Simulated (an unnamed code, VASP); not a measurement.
# Cross-check of TiSeS between VASP and the unnamed code, part 2 of 2

Aim: how closely do two programs agree when they are given the same cell, functional and k mesh? Of the first pair: The structure shown is the start of the unnamed-code relaxation below; VASP solves that cell, so the two are compared at the walk's first step.

VASP 6.6.1 and the unnamed code.

So far. Step 4 (Comparison): The forces differ by 14 meV/Å r.m.s., which is 49.4 % of the r.m.s. force of 0.028 eV/Å (both taken over all components). Where the cell holds vacuum, a pressure given here is an average over it and none of the material. Step 6 (unnamed code: relaxation, PBEsol): This is the run of step 2 again, met here at its other cell.

## (7) VASP: single point, PBEsol, relaxed atoms in a fixed cell, pair 2

Level of this step: PBEsol, no spin polarisation; plane waves and PAW (Ti_sv, S, Se) (VASP).

The same cell, functional, mesh and smearing now go to VASP, with its own data sets.

Contents of INCAR:

```
SYSTEM = TiSeS
PREC = Accurate
ENCUT = 400
EDIFF = 1E-06
NELM = 120
ISMEAR = 1
SIGMA = 0.2
LREAL = .FALSE.
ALGO = Normal
GGA = PS
NBANDS = 18
LASPH = .TRUE.
LORBIT = 11
LWAVE = .FALSE.
LCHARG = .FALSE.
ISIF = 2
LDIPOL = .TRUE.
IDIPOL = 3
DIPOL = 0.5 0.5 0.332
LVHAR = .TRUE.
GGA_COMPAT = .FALSE.
NELMDL = -8
KPAR = 2
```

Contents of POSCAR:

```
TiSeS
1.0
    3.5804426503      0.0000000000      0.0000000000
   -1.7902213252      2.9530993257      0.0000000000
    0.0000000000      0.0000000000     30.0000000000
Ti S Se
1 1 1
Direct
    0.9981505759      0.9963011518      0.3354657830
    0.3373151154      0.6746302307      0.3788042375
    0.6645343088      0.3290686175      0.2823966463
```

Contents of KPOINTS:

```
Automatic mesh
0
Gamma
15 15 1
0 0 0
```

Potentials, in the order of the species: Ti_sv, S and Se (PBE family, release 64).

Started as:

```console
> mpirun -np 2 vasp_std
```

Numbers of over 12 decimals in the logs are rounded to 6 here.

Log:

```text
[banner, memory and clock lines left out]
running    2 mpi-ranks, on    1 nodes
[...]
[... a notice as in an earlier step ...]

 LDA part: xc-table for (Slater+PW92), standard interpolation
 POSCAR, INCAR and KPOINTS ok, starting setup
[...]
entering main loop
       N       E                     dE             d eps       ncg     rms          rms(c)
DAV:   1     0.157053228946E+03    0.15705E+03   -0.96076E+03  2824   0.822E+02
DAV:   2     0.385799505587E+00   -0.15667E+03   -0.15299E+03  3062   0.228E+02
DAV:   3    -0.227374861648E+02   -0.23123E+02   -0.23018E+02  4100   0.806E+01
DAV:   4    -0.236548223739E+02   -0.91734E+00   -0.91553E+00  3216   0.156E+01
[...]
DAV:  28    -0.201947148841E+02   -0.13651E-05   -0.72015E-08  1716   0.123E-03    0.709E-04
DAV:  29    -0.201947165043E+02   -0.16202E-05   -0.39269E-08  1832   0.952E-04    0.411E-04
DAV:  30    -0.201947171251E+02   -0.62082E-06   -0.15994E-08  1534   0.595E-04
   1 F= -.20194717E+02 E0= -.20195692E+02  d E =0.292578E-02
```

Parts of OUTCAR (step 7):

```text
  Total       -2.0940178     -0.4526943     -0.0066929      0.0000000      0.0061070     -0.0000000
  in kB      -10.5768154     -2.2865442     -0.0338055      0.0000000      0.0308463     -0.0000000
  external PRESSURE =      -4.2990551 kB  Pullay stress =       0.0000000 kB

 POSITION                                       TOTAL-FORCE (eV/Angst)
 -----------------------------------------------------------------------------------
      1.79022      2.94218     10.06397        -0.000000      0.001956      0.002805
      0.00000      1.99225     11.36413        -0.000000      0.001490      0.027715
      1.79022      0.97177      8.47190         0.000000     -0.003446     -0.030520
 -----------------------------------------------------------------------------------
    total drift:                               -0.000001      0.000086     -0.000163

  FREE ENERGIE OF THE ION-ELECTRON SYSTEM (eV)
  ---------------------------------------------------
  free  energy   TOTEN  =       -20.1947171251 eV

  energy  without entropy=      -20.1976429042  energy(sigma->0) =      -20.19569238

[... 2 parts as in an earlier step ...]

[... 1 further part left out ...]
[key lines of the parts left out:]
E-fermi :  -3.4260
```

The run ends at a pressure of -0.43 GPa, with forces up to 0.031 eV/Å.

## (8) Differences

What differs besides the data sets and the points named for the pairs above, as far as they apply: the data sets hold 34 valence electrons in the unnamed code (on its PAW soft_1 files) and 24 in VASP. Total energies have different zeros and are not compared.

The largest component of a force difference here is 30 meV/Å. Where the cell holds vacuum, a pressure given here is an average over it and none of the material.

## (9) the unnamed code: relaxation, PBEsol

The two programs are compared at the cell with which this relaxation starts, whose forces are those of its first step.

The structure compared here is the start of the unnamed-code relaxation; VASP solves that cell, so the two are compared at the walk's first step.

Contents of input.yaml:

```yaml
crystal:
  lattice:
    - [3.4099453813, 0.0, 0.0]
    - [-1.7049726907, 2.8645063459, 0.0]
    - [0.0, 0.0, 30.0]
  atoms:
    - { symbol: Ti, position: [-0.0006912981, -0.0013825962, 0.3352833076] }
    - { symbol: S, position: [0.3351797501, 0.6703595002, 0.3806782206] }
    - { symbol: Se, position: [0.665511548, 0.331023096, 0.2807051385] }
  periodic: [true, true, false]
kpoints:
  mp_grid: { grid: [15, 15, 1] }
hamiltonian:
  xc: pbesol
  pseudopotentials: { kind: paw, paw: { folder: soft_1 }, xc_functional: pbe }
scf:
  occupations: { method: methfessel_paxton, width: 0.2 }
output:
  forces: true
  stress: true
  eigenvalues: true
relax:
  adjacent_minimum: "off"
  f_tol: 0.001
  max_steps: 60
```

Started as:

```console
> dft run input.yaml --threads 8 --pin off --max-ram 16384MiB --backend cpu --events-out ev --progress --plain --runs-dir out
```

Log:

```text
[...]
Crystal: 3 atoms, lattice volume = 293.034 Å³
Basis set: ecut = 420 eV, 5781 PW (Γ), exchange–correlation on 48×48×432 points (8 copies of the dense FFT grid, shifted against one another)
Bands: 21, of which v1, the nominal top of the filled ones, is band 17 counted from 1 (16 counted from 0)
Symmetry: 2 space group operations
[...]
F+E_penalty+E_count = -8786.68432277 eV   max|allowed force component| = 2.908e-5 eV/Å
  cell:  # Å, volume = 293.0343 Å³
    - [3.4099453813, 2.9760344958727346e-11, 0.0]
    - [-1.704972690675, 2.864506, 0.0]
    - [0.0, 0.0, 30.0]
  atoms:
    - { symbol: Ti, position: [-0.00104788, -0.00209575, 0.335274] }
    - { symbol: S, position: [0.336209, 0.672417, 0.380944] }
    - { symbol: Se, position: [0.664839, 0.329679, 0.280448] }
[key lines of the parts left out:]
SCF converged after 5 iterations
Free energy (F): -8786.684323 eV
Fermi energy:    -5.403711 eV
P = ½ c Tr σ = 1.3263 N/m
```

The job ended after 22 s (8 threads of Intel Xeon Platinum 8581C at 2.10GHz (Emerald Rapids), shared host; peak memory 1 GiB).

## (10) VASP: single point, PBEsol, start cell, pair 3

The same cell, functional, mesh and smearing now go to VASP, with its own data sets.

INCAR is that of step 7.

Contents of POSCAR:

```
TiSeS
1.0
    3.4099453813      0.0000000000      0.0000000000
   -1.7049726907      2.8645063459      0.0000000000
    0.0000000000      0.0000000000     30.0000000000
Ti S Se
1 1 1
Direct
    0.9993087814      0.9986175628      0.3352833000
    0.3351797427      0.6703594854      0.3806782333
    0.6655115900      0.3310231801      0.2807051333
```

KPOINTS is that of step 7.

Started as:

```console
> mpirun -np 2 vasp_std
```

Log:

```text
[... set-up lines as in an earlier step ...]
 entering main loop
       N       E                     dE             d eps       ncg     rms          rms(c)
DAV:   1     0.160167780216E+03    0.16017E+03   -0.97399E+03  2832   0.831E+02
DAV:   2     0.608879271777E+00   -0.15956E+03   -0.15575E+03  3032   0.233E+02
DAV:   3    -0.223118067581E+02   -0.22921E+02   -0.22778E+02  4022   0.815E+01
DAV:   4    -0.232667239297E+02   -0.95492E+00   -0.95284E+00  3182   0.158E+01
[...]
DAV:  27    -0.202225527034E+02   -0.58873E-05   -0.28259E-07  2114   0.233E-03    0.508E-04
DAV:  28    -0.202225546126E+02   -0.19092E-05   -0.39122E-08  1906   0.102E-03    0.332E-04
DAV:  29    -0.202225553909E+02   -0.77833E-06   -0.21304E-08  1676   0.653E-04
   1 F= -.20222555E+02 E0= -.20223106E+02  d E =0.165158E-02
```

OUTCAR, selected parts (step 10):

```text
  Total        0.3804880      1.4802591      0.2813245     -0.0000000      0.1066231     -0.0000000
  in kB        2.0803341      8.0933785      1.5381534     -0.0000000      0.5829660     -0.0000000
  external PRESSURE =       3.9039553 kB  Pullay stress =       0.0000000 kB

 POSITION                                       TOTAL-FORCE (eV/Angst)
 -----------------------------------------------------------------------------------
      1.70497      2.86055     10.05850         0.000000     -0.020745     -0.004011
     -0.00000      1.92025     11.42035        -0.000000      0.047096      0.128039
      1.70497      0.94822      8.42115         0.000000     -0.026350     -0.124027
 -----------------------------------------------------------------------------------
    total drift:                                0.000000      0.000183      0.000131

  FREE ENERGIE OF THE ION-ELECTRON SYSTEM (eV)
  ---------------------------------------------------
  free  energy   TOTEN  =       -20.2225553909 eV

  energy  without entropy=      -20.2242069729  energy(sigma->0) =      -20.22310592

[... 1 part as in an earlier step ...]

[... 2 further parts left out ...]
[key lines of the parts left out:]
E-fermi :  -3.2189
```

The run ends at a pressure of 0.39 GPa, with forces up to 0.14 eV/Å.

## (11) Side by side

What differs besides the data sets and the points named for the pairs above, as far as they apply: the data sets hold 34 valence electrons in the unnamed code (on its PAW soft_1 files) and 24 in VASP. Total energies have different zeros and are not compared.

Forces (eV/Å; atoms numbered as in POSCAR):

| atom | unnamed code x, y, z | VASP x, y, z |
| --- | --- | --- |
| Ti1 | 0.000, -0.022, -0.011 | 0.000, -0.021, -0.004 |
| S2 | 0.000, 0.047, 0.101 | 0.000, 0.047, 0.128 |
| Se3 | 0.000, -0.025, -0.090 | 0.000, -0.026, -0.124 |

The forces differ by 15 meV/Å r.m.s., which is 23.4 % of the r.m.s. force of 0.062 eV/Å (both taken over all components). Where the cell holds vacuum, a pressure given here is an average over it and none of the material.

## (12) Results

```yaml
r_m_s_force_difference_single_point_pbesol_start_cell_pair_1: 14 meV/Å
r_m_s_force_difference_single_point_pbesol_relaxed_atoms_in_a_fixed_cell_pair_2: 14 meV/Å
r_m_s_force_difference_single_point_pbesol_start_cell_pair_3: 15 meV/Å
```

**Reading.** The r.m.s. force difference is 15 meV/Å (single point, PBEsol, start cell, pair 3), beyond the 12 meV/Å picked in this series as the mark of a large difference. The data sets hold unlike numbers of valence electrons (34 in the unnamed code and 24 in VASP), so part of the differences may come from the potentials. Single point, PBEsol, start cell, pair 1, VASP with the data sets Ti, S and Se_sv_GW and a cutoff of 620 eV: r.m.s. force difference goes from 14 to 22 meV/Å. What causes the difference of the single point, PBEsol, relaxed atoms in a fixed cell, pair 2 pair stays open here. What causes the difference of the single point, PBEsol, start cell, pair 3 pair stays open here. 3 further pairs of this series are not shown here. Such differences can come from data sets, numerical settings and the points named under the comparisons, not from the functional's error against experiment.

[Lines on the potential files, build, host, timing and source positions are cut from VASP's logs without a mark.]

[Logs are printed without paths, hosts, clocks, repeated set-up lines and the standing remarks that a program may print on its own settings, such as how far it seeks lower states.]

[Hosts, paths, dates, database ids (printed as entryN), source tags and the programs' standing remarks are cut or masked in the printed files.]

[VASP runs that did not converge can be left out without a line of their own.]
